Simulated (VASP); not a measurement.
Output of a VASP run:

**OSZICAR**
```
       N       E                     dE             d eps       ncg     rms          rms(c)
DAV:   1    -0.443674003296E+02   -0.44367E+02   -0.62623E-05   860   0.527E-02    0.684E-03
DAV:   2    -0.443673980156E+02    0.23140E-05   -0.11860E-05   828   0.266E-02    0.249E-03
DAV:   3    -0.443673974646E+02    0.55102E-06   -0.31885E-06   632   0.155E-02    0.192E-03
DAV:   4    -0.443673973967E+02    0.67928E-07   -0.64904E-07   512   0.641E-03
   1 F= -.44367397E+02 E0= -.44367397E+02  d E =-.150083E-11
```

OUTCAR:
```
------------------------ aborting loop because EDIFF is reached ----------------------------------------
  FORCE on cell =-STRESS in cart. coord.  units (eV):
  Direction    XX          YY          ZZ          XY          YZ          ZX
  --------------------------------------------------------------------------------------
  Total       -3.0229445     -3.0229444     -1.7867119      0.0000000      0.0000000      0.0000000
  in kB      -12.8202537    -12.8202535     -7.5774135      0.0000000      0.0000000      0.0000000
  external PRESSURE =     -11.0726402 kB  Pullay stress =       0.0000000 kB
  volume of cell :      377.78
      direct lattice vectors                 reciprocal lattice vectors
     4.168898226  0.000000000  0.000000000     0.239871531  0.138489894  0.000000000
    -2.084449113  3.610371744  0.000000000     0.000000000  0.276979788  0.000000000
     0.000000000  0.000000000 25.099837973     0.000000000  0.000000000  0.039840895
 POSITION                                       TOTAL-FORCE (eV/Angst)
 -----------------------------------------------------------------------------------
      2.08445      1.20346      8.49390         0.000000     -0.000000      0.011483
     -0.00000      2.40692     11.65334         0.000000      0.000000     -0.018267
      0.00000      0.00000     10.07423         0.000000      0.000000     -0.017756
      0.00000      0.00000     15.02561         0.000000      0.000000      0.017756
      2.08445      1.20346     13.44649        -0.000000     -0.000000      0.018267
     -0.00000      2.40692     16.60594        -0.000000      0.000000     -0.011483
     -0.00000      2.40692      9.18517        -0.000000      0.000000     -0.026183
      0.00000      0.00000     12.54992         0.000000      0.000000      0.000000
      2.08445      1.20346     15.91467         0.000000      0.000000      0.026183
 -----------------------------------------------------------------------------------
    total drift:                                0.000000      0.000000      0.000000
  FREE ENERGIE OF THE ION-ELECTRON SYSTEM (eV)
  ---------------------------------------------------
  free  energy   TOTEN  =       -44.3673973967 eV

  energy  without entropy=      -44.3673973967  energy(sigma->0) =      -44.36739740

 total charge

# of ion       s       p       d       tot
------------------------------------------
    1        1.753   4.309   0.000   6.063
    2        1.754   4.315   0.000   6.070
    3        1.754   4.320   0.000   6.074
    4        1.754   4.320   0.000   6.074
    5        1.754   4.315   0.000   6.070
    6        1.753   4.309   0.000   6.063
    7        1.526   0.307   9.865  11.698
    8        1.542   0.303   9.868  11.713
    9        1.526   0.307   9.865  11.698
--------------------------------------------------
tot         15.117  26.806  29.597  71.519
```
(Selected blocks of OUTCAR.)

File POSCAR:
```
PbF2(111) slab
1
    4.1688982258     0.0000000000     0.0000000000
   -2.0844491129     3.6103717442     0.0000000000
    0.0000000000     0.0000000000    25.0998379733
F Pb
6 3
Direct
  0.6666670000   0.3333330000   0.3384044374
  0.3333330000   0.6666670000   0.4642796181
  0.0000000000   0.0000000000   0.4013662923
  0.0000000000   0.0000000000   0.5986337077
  0.6666670000   0.3333330000   0.5357203819
  0.3333330000   0.6666670000   0.6615955626
  0.3333330000   0.6666670000   0.3659454329
  0.0000000000   0.0000000000   0.5000000000
  0.6666670000   0.3333330000   0.6340545671
```

### Question
Write an INCAR and KPOINTS that could have produced this output.

### Answer
This is not unique; one that fits is the input of the run itself, PBEsol GGA, plane waves, VASP's PBE PAW potentials (set 64).

### INCAR
```
ALGO = Normal
DIPOL = 0.5 0.5 0.5
EDIFF = 1E-6
ENCUT = 450
GGA = PS
IDIPOL = 3
ISMEAR = 0
LASPH = .True.
LCHARG = .False.
LDIPOL = .True.
LMAXMIX = 4
LORBIT = 11
LREAL = .False.
LVHAR = .True.
LWAVE = .False.
NELM = 100
NELMIN = 4
PREC = Normal
SIGMA = 0.05
SYSTEM = PbF2(111) slab
```

File KPOINTS:
```
Automatic mesh
0
Gamma
6 6 1
0 0 0
```

POTCAR, in this order: F Pb_d (PBE.64 set). Program: vasp_std. Read from the step before: WAVECAR.

At this cut-off the stress carries a Pulay error, which pulls relaxed volumes low.

The cell is a thin slab with vacuum, built from PbF2 (fluorite, the β form): (111) face.
